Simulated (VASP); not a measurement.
# Energy against moment in zigzag W chain, bond 2.672 A

Aim: the energy of zigzag W chain, bond 2.672 A as a function of its total moment.

Calculated with VASP 6.6.1; LDA, spin-polarised from a ferromagnetic start; plane waves and PAW (W), in the first sound run; inputs show where later runs differ.

## Step 1: Starting point

The cell holds 2 atoms: 2 W. Cell: a = 12.000 Å, b = 12.000 Å, c = 3.206 Å, α = 90.0°, β = 90.0°, γ = 90.0°. model lattice. Vacuum lies along a and b. The structure's axis is c.

As a file:

```cif
data_structure
_symmetry_space_group_name_H-M 'P 1'
_symmetry_Int_Tables_number 1
_cell_length_a 12.0000
_cell_length_b 12.0000
_cell_length_c 3.2064
_cell_angle_alpha 90.000
_cell_angle_beta 90.000
_cell_angle_gamma 90.000
_cell_volume 461.72
loop_
_atom_site_label
_atom_site_type_symbol
_atom_site_fract_x
_atom_site_fract_y
_atom_site_fract_z
_atom_site_occupancy
W1 W 0.41093 0.50000 0.00000 1
W2 W 0.58907 0.50000 0.50000 1
```

## Step 2: Free moment

The unconstrained run gives the moment and the energy to count from.

Input file INCAR:

```
SYSTEM = W
PREC = Normal
ENCUT = 350
EDIFF = 1E-06
NELM = 150
ISMEAR = 1
SIGMA = 0.1
LREAL = .FALSE.
ALGO = Normal
GGA = CA
NBANDS = 15
ISPIN = 2
MAGMOM = 1 1
LASPH = .TRUE.
LMAXMIX = 4
LORBIT = 11
LWAVE = .FALSE.
LCHARG = .FALSE.
KPAR = 2
AMIX = 0.2
BMIX = 1E-04
AMIX_MAG = 0.8
BMIX_MAG = 1E-04
NEDOS = 1500
```

Input file POSCAR:

```
W
1.0
   12.0000000000      0.0000000000      0.0000000000
    0.0000000000     12.0000000000      0.0000000000
    0.0000000000      0.0000000000      3.2064000000
W
2
Direct
    0.4109333333      0.5000000000      0.0000000000
    0.5890666667      0.5000000000      0.5000000000
```

Input file KPOINTS:

```
Automatic mesh
0
Gamma
1 1 19
0 0 0
```

PAW data sets: W (LDA family, release 64).

Launch:

```
> mpirun -np 2 vasp_std
```

What it wrote:

```text
[banner, memory and clock lines left out]
running    2 mpi-ranks, on    1 nodes
 distrk:  each k-point on    1 cores,    2 groups
 distr:  one band on    1 cores,    1 groups

 POSCAR found type information on POSCAR W
 POSCAR found :  1 types and       2 ions
 LDA part: xc-table for (Slater(with rela. corr.)+CA(PZ))
 , standard interpolation
 POSCAR, INCAR and KPOINTS ok, starting setup
 FFT: planning ... GRIDC
 FFT: planning ... GRID_SOFT
 FFT: planning ... GRID
 WAVECAR not read
 entering main loop
       N       E                     dE             d eps       ncg     rms          rms(c)
DAV:   1     0.380627730927E+02    0.38063E+02   -0.21859E+03   600   0.344E+02
DAV:   2    -0.937523206552E+01   -0.47438E+02   -0.43079E+02  1177   0.567E+01
DAV:   3    -0.188217539077E+02   -0.94465E+01   -0.89064E+01   876   0.342E+01
DAV:   4    -0.191142940841E+02   -0.29254E+00   -0.28892E+00   715   0.775E+00
DAV:   5    -0.191212737670E+02   -0.69797E-02   -0.69704E-02   951   0.992E-01    0.130E+01
DAV:   6    -0.177656281358E+02    0.13556E+01   -0.17150E+00   740   0.507E+00    0.834E+00
DAV:   7    -0.170849542263E+02    0.68067E+00   -0.29487E+00   747   0.712E+00    0.153E+00
DAV:   8    -0.170629600910E+02    0.21994E-01   -0.22816E-01   760   0.165E+00    0.727E-01
DAV:   9    -0.170588088399E+02    0.41513E-02   -0.95396E-03   801   0.366E-01    0.483E-01
DAV:  10    -0.170541709292E+02    0.46379E-02   -0.13117E-02   844   0.483E-01    0.983E-02
DAV:  11    -0.170541041671E+02    0.66762E-04   -0.81216E-04   851   0.107E-01    0.422E-02
DAV:  12    -0.170540735232E+02    0.30644E-04   -0.11504E-04   747   0.417E-02    0.207E-02
DAV:  13    -0.170540716722E+02    0.18510E-05   -0.20502E-05   783   0.141E-02    0.128E-02
DAV:  14    -0.170540725216E+02   -0.84941E-06   -0.72335E-06   713   0.645E-03
   1 F= -.17054073E+02 E0= -.17054036E+02  d E =-.108288E-03  mag=    -0.0001
```

It took 8.6 s on 2 MPI ranks of Intel Xeon 6975P-C (Granite Rapids), shared host; peak memory 0.42 GiB.

Lines that name or quote the potential files are left out of all logs, and their timing lines are given in words.

Parts of OUTCAR (step 2):

```text
ion  position               nearest neighbor table
   1  0.411  0.500  0.000-   2 2.67   2 2.67
   2  0.589  0.500  0.500-   1 2.67   1 2.67

  LATTYP: Found a simple tetragonal cell.
 ALAT       =    12.0000000000
 C/A-ratio  =     0.2672000000

 Subroutine GETGRP returns: Found  8 space group operations
 (whereof  4 operations were pure point group operations)

The static configuration has the point symmetry C_2v.
 The point group associated with its full space group is D_2h.

 Found     10 irreducible k-points:

   k-points           NKPTS =     10   k-points in BZ     NKDIM =     10   number of bands    NBANDS=     15

   dimension x,y,z NGX =    56 NGY =   56 NGZ =   16
   dimension x,y,z NGXF=   112 NGYF=  112 NGZF=   32

   ENCUT  =  350.0 eV  25.72 Ry    5.07 a.u.  18.31 18.31  4.89*2*pi/ulx,y,z

   NELECT =      12.0000    total number of electrons

 k-points in reciprocal lattice and weights: Automatic mesh
   0.00000000  0.00000000  0.00000000       0.053
   0.00000000  0.00000000  0.05263158       0.105
   0.00000000  0.00000000  0.10526316       0.105
   0.00000000  0.00000000  0.15789474       0.105
   0.00000000  0.00000000  0.21052632       0.105
   0.00000000  0.00000000  0.26315789       0.105
   0.00000000  0.00000000  0.31578947       0.105
   0.00000000  0.00000000  0.36842105       0.105
   0.00000000  0.00000000  0.42105263       0.105
   0.00000000  0.00000000  0.47368421       0.105

 average (electrostatic) potential at core
       1 -50.1007       2 -50.1007

 E-fermi :  -3.5369

 spin component 1
 k-point     1 :       0.0000    0.0000    0.0000
  band No.  band energies     occupation
    ...
      2      -7.0047      1.00000
      3      -5.0264      1.00000
      4      -4.6340      1.00000
      5      -4.5519      1.00000
      6      -4.1560      1.00000
      7      -3.1424     -0.00000
      8      -3.1382     -0.00000
      9      -3.0105     -0.00000
     10      -2.9715     -0.00000
     11      -2.1426     -0.00000
    ...

 k-point     2 :       0.0000    0.0000    0.0526
  band No.  band energies     occupation
    ...
      2      -6.9319      1.00000
      3      -5.0221      1.00000
      4      -4.7343      1.00000
      5      -4.6129      1.00000
      6      -3.9839      1.00000
      7      -3.3558     -0.01401
      8      -3.1205     -0.00000
      9      -2.9711     -0.00000
     10      -2.7854     -0.00000
     11      -2.3578     -0.00000
    ...

 k-point     3 :       0.0000    0.0000    0.1053
  band No.  band energies     occupation
    ...
      3      -5.0206      1.00000
      4      -5.0129      1.00000
      5      -4.5516      1.00000
      6      -3.7347      1.00857
      7      -3.6583      1.03544
      8      -3.0647     -0.00000
      9      -2.8467     -0.00000
     10      -2.6448     -0.00000
     11      -2.5746     -0.00000
     12      -1.8764     -0.00000
    ...

 k-point     4 :       0.0000    0.0000    0.1579
  band No.  band energies     occupation
    ...
      2      -6.3717      1.00000
      3      -5.2907      1.00000
      4      -5.0090      1.00000
      5      -4.4578      1.00000
      6      -3.9709      1.00000
      7      -3.5324      0.46240
      8      -3.0309     -0.00000
      9      -2.8892     -0.00000
     10      -2.6310     -0.00000
     11      -2.4066     -0.00000
    ...

 k-point     5 :       0.0000    0.0000    0.2105
  band No.  band energies     occupation
    ...
      2      -5.9484      1.00000
      3      -5.4827      1.00000
      4      -5.0243      1.00000
      5      -4.3478      1.00000
      6      -4.2754      1.00000
      7      -3.3890     -0.02858
      8      -3.1570     -0.00000
      9      -3.0595     -0.00000
     10      -2.3608     -0.00000
     11      -2.3399     -0.00000
    ...

 k-point     6 :       0.0000    0.0000    0.2632
  band No.  band energies     occupation
    ...
      2      -5.8362      1.00000
      3      -5.2191      1.00000
      4      -5.0679      1.00000
      5      -4.5563      1.00000
      6      -4.2536      1.00000
      7      -3.3574     -0.01462
      8      -3.2935     -0.00155
      9      -3.1366     -0.00000
     10      -2.2324     -0.00000
     11      -2.1996     -0.00000
    ...

  Total      -16.5569493     -0.0717115    -14.2211430      0.0000000      0.0000000      0.0000000
  in kB      -57.4527351     -0.2488395    -49.3474702      0.0000000      0.0000000      0.0000000
  external PRESSURE =     -35.6830149 kB  Pullay stress =       0.0000000 kB

  energy-cutoff  :      350.00
  volume of cell :      461.72
      direct lattice vectors                 reciprocal lattice vectors
    12.000000000  0.000000000  0.000000000     0.083333333  0.000000000  0.000000000
     0.000000000 12.000000000  0.000000000     0.000000000  0.083333333  0.000000000
     0.000000000  0.000000000  3.206400000     0.000000000  0.000000000  0.311876248

 POSITION                                       TOTAL-FORCE (eV/Angst)
 -----------------------------------------------------------------------------------
      4.93120      6.00000      0.00000         7.719592      0.000000      0.000000
      7.06880      6.00000      1.60320        -7.719592      0.000000      0.000000
 -----------------------------------------------------------------------------------
    total drift:                                0.000000     -0.000000      0.000000

  FREE ENERGIE OF THE ION-ELECTRON SYSTEM (eV)
  ---------------------------------------------------
  free  energy   TOTEN  =       -17.0540725216 eV

  energy  without entropy=      -17.0539642336  energy(sigma->0) =      -17.05403643

 total charge
# of ion       s       p       d       tot
------------------------------------------
    1        0.677   0.200   3.794   4.672
    2        0.677   0.200   3.794   4.672
--------------------------------------------------
tot          1.355   0.400   7.589   9.344

 magnetization (x)
# of ion       s       p       d       tot
------------------------------------------
    1       -0.000  -0.000  -0.001  -0.001
    2       -0.000  -0.000  -0.001  -0.001
--------------------------------------------------
tot         -0.000  -0.000  -0.001  -0.001

[... 6 further parts left out ...]
```

The data set W keeps the semicore shell frozen, which is cheaper and a little less accurate.

Numbers from this step:

```yaml
electronic_cycles: 14
electrons: 12
free_energy_toten: -17.05 eV
fermi_energy: -3.537 eV
metallic: yes
dos_at_the_fermi_level: 4.255 states/eV/cell
```

Spin moment in the PAW sphere by atom:

```csv
atom,spin moment in the PAW sphere (μB)
W1,-0.0010
W2,-0.0010
```

The density of states has structure finer than the step of the table below, so its rows give means over 0.5 eV, whole bins alone (the curve runs from -5.79 to 6.53 eV). Peaks (eV: height): total -1.71: 9.17, -1.50: 11.9, 0.44: 14.5, 1.22: 10.0; W s -4.75: 1.21, -4.55: 0.887, -3.40: 1.06, -2.53: 1.27; W p 0.44: 0.575, 1.22: 0.609, 2.74: 0.675, 3.07: 0.685; W d -1.71: 6.75, -1.50: 9.22, 0.44: 10.5, 1.26: 6.89.

Means over bins of 0.042 eV. Table of density of states by energy, zero at the Fermi level; means over each step; values in states/eV/cell:

```csv
energy (eV),total,W s,W p,W d
-5.5,0,0,0,0
-5.0,0.350,0.185,0.00815,0.0396
-4.5,0.918,0.491,0.0318,0.103
-4.0,0.718,0.361,0.0429,0.0785
-3.5,1.17,0.298,0.0535,0.517
-3.0,1.18,0.245,0.0706,0.615
-2.5,3.73,0.512,0.191,2.64
-2.0,1.09,0.0823,0.0119,0.764
-1.5,6.22,0.0918,0.131,4.75
-1.0,3.70,0.0787,0.0593,2.78
-0.5,3.39,0.250,0.138,1.93
0.0,4.73,0.322,0.216,2.85
0.5,8.75,0.159,0.281,6.32
1.0,5.03,0.00885,0.228,3.54
1.5,3.52,0.0195,0.270,2.17
2.0,1.92,0.0327,0.213,0.965
2.5,2.06,0.0485,0.292,0.824
3.0,1.62,0.0166,0.270,0.620
3.5,1.19,0.00667,0.0822,0.530
4.0,1.52,0.106,0.0890,0.472
4.5,3.36,0.165,0.224,0.630
5.0,2.56,0.0345,0.280,0.420
5.5,1.30,0.0915,0.175,0.178
6.0,0.00436,0,0,0
```

Force by atom:

```csv
atom,x (eV/Å),y (eV/Å),z (eV/Å),size
W1,7.72,0.00,0.00,7.72
W2,-7.72,0.00,0.00,7.72
```

## Step 3: Fixed spin moment, fixed moment 0

This step: LDA, zero-moment start; plane waves and PAW (W) (VASP 6.6.1).

NUPDOWN fixes the difference of up and down electrons.

INCAR, as its differences from that of step 2:

```diff
@@ -12,3 +12,3 @@
 ISPIN = 2
-MAGMOM = 1 1
+MAGMOM = 0 0
 LASPH = .TRUE.
@@ -23,2 +23,2 @@
 BMIX_MAG = 1E-04
-NEDOS = 1500
+NUPDOWN = 0
```

POSCAR is that of step 2.

KPOINTS is that of step 2.

Launch:

```
> mpirun -np 2 vasp_std
```

What it wrote:

```text
[... set-up lines as in an earlier step ...]
 entering main loop
       N       E                     dE             d eps       ncg     rms          rms(c)
DAV:   1     0.378905821961E+02    0.37891E+02   -0.23018E+03   600   0.361E+02
DAV:   2    -0.964617812149E+01   -0.47537E+02   -0.42926E+02  1177   0.567E+01
DAV:   3    -0.190003348067E+02   -0.93542E+01   -0.88705E+01   891   0.341E+01
DAV:   4    -0.192856331918E+02   -0.28530E+00   -0.28154E+00   715   0.758E+00
DAV:   5    -0.192922854128E+02   -0.66522E-02   -0.66388E-02   973   0.965E-01    0.128E+01
DAV:   6    -0.177893180138E+02    0.15030E+01   -0.17581E+00   740   0.513E+00    0.826E+00
DAV:   7    -0.170936148392E+02    0.69570E+00   -0.30745E+00   719   0.725E+00    0.140E+00
DAV:   8    -0.170634585150E+02    0.30156E-01   -0.25690E-01   774   0.177E+00    0.741E-01
DAV:   9    -0.170599587397E+02    0.34998E-02   -0.25149E-02   772   0.524E-01    0.450E-01
DAV:  10    -0.170541886688E+02    0.57701E-02   -0.17867E-02   747   0.559E-01    0.924E-02
DAV:  11    -0.170541074449E+02    0.81224E-04   -0.48806E-04   805   0.990E-02    0.444E-02
DAV:  12    -0.170541035588E+02    0.38861E-05   -0.19389E-04   784   0.525E-02    0.344E-02
DAV:  13    -0.170540749750E+02    0.28584E-04   -0.65224E-05   768   0.359E-02    0.981E-03
DAV:  14    -0.170540730695E+02    0.19055E-05   -0.14392E-05   830   0.165E-02    0.379E-03
DAV:  15    -0.170540727065E+02    0.36299E-06   -0.13842E-06   540   0.494E-03
   1 F= -.17054073E+02 E0= -.17054034E+02  d E =-.115648E-03  mag=    -0.0000
```

Run time: 9.4 s. Hardware: 2 MPI ranks; peak memory 0.42 GiB.

From OUTCAR (step 3):

```text
 Found     10 irreducible k-points:

   NELECT =      12.0000    total number of electrons

 E-fermi :  -3.5359

 spin component 1
 k-point     1 :       0.0000    0.0000    0.0000
  band No.  band energies     occupation
    ...
      2      -7.0040      1.00000
      3      -5.0254      1.00000
      4      -4.6336      1.00000
      5      -4.5505      1.00000
      6      -4.1556      1.00000
      7      -3.1413     -0.00000
      8      -3.1374     -0.00000
      9      -3.0098     -0.00000
     10      -2.9704     -0.00000
     11      -2.1425     -0.00000
    ...

 k-point     2 :       0.0000    0.0000    0.0526
  band No.  band energies     occupation
    ...
      2      -6.9312      1.00000
      3      -5.0211      1.00000
      4      -4.7331      1.00000
      5      -4.6124      1.00000
      6      -3.9834      1.00000
      7      -3.3549     -0.01404
      8      -3.1194     -0.00000
      9      -2.9703     -0.00000
     10      -2.7844     -0.00000
     11      -2.3574     -0.00000
    ...

 k-point     3 :       0.0000    0.0000    0.1053
  band No.  band energies     occupation
    ...
      3      -5.0195      1.00000
      4      -5.0119      1.00000
      5      -4.5511      1.00000
      6      -3.7342      1.00843
      7      -3.6574      1.03544
      8      -3.0636     -0.00000
      9      -2.8458     -0.00000
     10      -2.6442     -0.00000
     11      -2.5736     -0.00000
     12      -1.8756     -0.00000
    ...

 k-point     4 :       0.0000    0.0000    0.1579
  band No.  band energies     occupation
    ...
      2      -6.3709      1.00000
      3      -5.2896      1.00000
      4      -5.0080      1.00000
      5      -4.4573      1.00000
      6      -3.9700      1.00000
      7      -3.5320      0.46730
      8      -3.0297     -0.00000
      9      -2.8885     -0.00000
     10      -2.6301     -0.00000
     11      -2.4056     -0.00000
    ...

  Total      -16.5654259     -0.0901924    -14.2363149      0.0000000      0.0000000      0.0000000
  in kB      -57.4821491     -0.3129683    -49.4001168      0.0000000      0.0000000      0.0000000
  external PRESSURE =     -35.7317448 kB  Pullay stress =       0.0000000 kB

 POSITION                                       TOTAL-FORCE (eV/Angst)
 -----------------------------------------------------------------------------------
      4.93120      6.00000      0.00000         7.718854      0.000000      0.000000
      7.06880      6.00000      1.60320        -7.718854      0.000000      0.000000
 -----------------------------------------------------------------------------------
    total drift:                                0.000000     -0.000000      0.000000

  FREE ENERGIE OF THE ION-ELECTRON SYSTEM (eV)
  ---------------------------------------------------
  free  energy   TOTEN  =       -17.0540727065 eV

  energy  without entropy=      -17.0539570586  energy(sigma->0) =      -17.05403416

 total charge
# of ion       s       p       d       tot
------------------------------------------
    1        0.677   0.200   3.794   4.672
    2        0.677   0.200   3.794   4.672
--------------------------------------------------
tot          1.355   0.400   7.588   9.344

 magnetization (x)
# of ion       s       p       d       tot
------------------------------------------
    1       -0.000   0.000  -0.000  -0.000
    2       -0.000   0.000  -0.000  -0.000
--------------------------------------------------
tot         -0.000   0.000  -0.000  -0.000

[... 9 parts as in an earlier step ...]

[... 4 further parts left out ...]
```

Numbers from this step:

- electronic cycles: 15

Force by atom:

```csv
atom,x (eV/Å),y (eV/Å),z (eV/Å),size
W1,7.72,0.00,0.00,7.72
W2,-7.72,0.00,0.00,7.72
```

Energy at zero smearing: -17.05403 eV.

[end of part 1 of 3]

[Lines on the potential files, build, host, timing and source positions are cut from VASP's logs without a mark.]

[Logs are printed without paths, hosts, clocks, repeated set-up lines and the standing remarks that a program may print on its own settings, such as how far it seeks lower states.]

[Hosts, paths, dates, database ids (printed as entryN), source tags and the programs' standing remarks are cut or masked in the printed files.]

[Runs that stopped without an error message from VASP are left out.]

[In band tables of VASP the shares of atoms and orbitals are scaled to a sum of 1 inside the atoms' spheres.]
